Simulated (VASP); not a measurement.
Here is the system:

```yaml
crystal:
  lattice:
    - [1.37464, -2.38094, 0.00000]
    - [1.37464, 2.38094, 0.00000]
    - [0.00000, 0.00000, 4.44801]
  atoms:
    - { symbol: Re, position: [0.33333, 0.66667, 0.25000] }
    - { symbol: Re, position: [0.66667, 0.33333, 0.75000] }
```

Calculation: PBEsol GGA, VASP's PBE PAW potentials (set 64) (plane waves; VASP 6.6.1). Numerical set-up: 480 eV cut-off, 18×18×10 Γ-centred mesh, first-order Methfessel-Paxton smearing of 0.10 eV, potentials Re.

Each row applies one change to this cell, which was relaxed at other settings and keeps the small stress of the first row; at a fixed cut-off the stress holds a Pulay part, so it need not integrate to ΔE exactly. Stress is in GPa, positive when the cell is compressed.

```json
[
 {"change": "none", "ΔE (meV/atom)": "0.0", "σxx": "0.10", "σyy": "0.10", "σzz": "-0.50", "largest shear component, with its sign (GPa)": "0.00", "largest force (eV/Å)": "0.000"},
 {"change": "uniaxial strain of +0.5 % along z", "ΔE (meV/atom)": "1.0", "σxx": "-1.09", "σyy": "-1.09", "σzz": "-4.06", "largest shear component, with its sign (GPa)": "0.00", "largest force (eV/Å)": "0.000"},
 {"change": "uniaxial strain of -0.5 % along z", "ΔE (meV/atom)": "0.6", "σxx": "1.35", "σyy": "1.35", "σzz": "3.11", "largest shear component, with its sign (GPa)": "0.00", "largest force (eV/Å)": "0.000"},
 {"change": "uniaxial strain of +1.0 % along z", "ΔE (meV/atom)": "3.6", "σxx": "-2.18", "σyy": "-2.18", "σzz": "-7.59", "largest shear component, with its sign (GPa)": "0.00", "largest force (eV/Å)": "0.000"},
 {"change": "uniaxial strain of -1.0 % along z", "ΔE (meV/atom)": "3.0", "σxx": "2.61", "σyy": "2.61", "σzz": "6.87", "largest shear component, with its sign (GPa)": "0.00", "largest force (eV/Å)": "0.000"},
 {"change": "uniaxial strain of +1.5 % along z", "ΔE (meV/atom)": "7.8", "σxx": "-3.24", "σyy": "-3.24", "σzz": "-10.96", "largest shear component, with its sign (GPa)": "0.00", "largest force (eV/Å)": "0.000"},
 {"change": "uniaxial strain of -1.5 % along z", "ΔE (meV/atom)": "7.0", "σxx": "3.97", "σyy": "3.97", "σzz": "10.72", "largest shear component, with its sign (GPa)": "0.00", "largest force (eV/Å)": "0.000"},
 {"change": "uniaxial strain of +2.0 % along z", "ΔE (meV/atom)": "13.6", "σxx": "-4.29", "σyy": "-4.29", "σzz": "-14.15", "largest shear component, with its sign (GPa)": "0.00", "largest force (eV/Å)": "0.000"},
 {"change": "uniaxial strain of -2.0 % along z", "ΔE (meV/atom)": "12.8", "σxx": "5.46", "σyy": "5.46", "σzz": "14.63", "largest shear component, with its sign (GPa)": "0.00", "largest force (eV/Å)": "0.000"},
 {"change": "uniaxial strain of -2.5 % along z", "ΔE (meV/atom)": "20.4", "σxx": "6.97", "σyy": "6.97", "σzz": "18.68", "largest shear component, with its sign (GPa)": "0.00", "largest force (eV/Å)": "0.000"},
 {"change": "uniaxial strain of +3.0 % along z", "ΔE (meV/atom)": "29.2", "σxx": "-6.18", "σyy": "-6.18", "σzz": "-20.33", "largest shear component, with its sign (GPa)": "0.00", "largest force (eV/Å)": "0.000"},
 {"change": "uniaxial strain of -3.0 % along z", "ΔE (meV/atom)": "30.0", "σxx": "8.55", "σyy": "8.55", "σzz": "22.91", "largest shear component, with its sign (GPa)": "0.00", "largest force (eV/Å)": "0.000"}
]
```

Failed runs are left out, and for metals the shear rows, which the mesh's noise covers.

The compound is Re in the hcp structure.
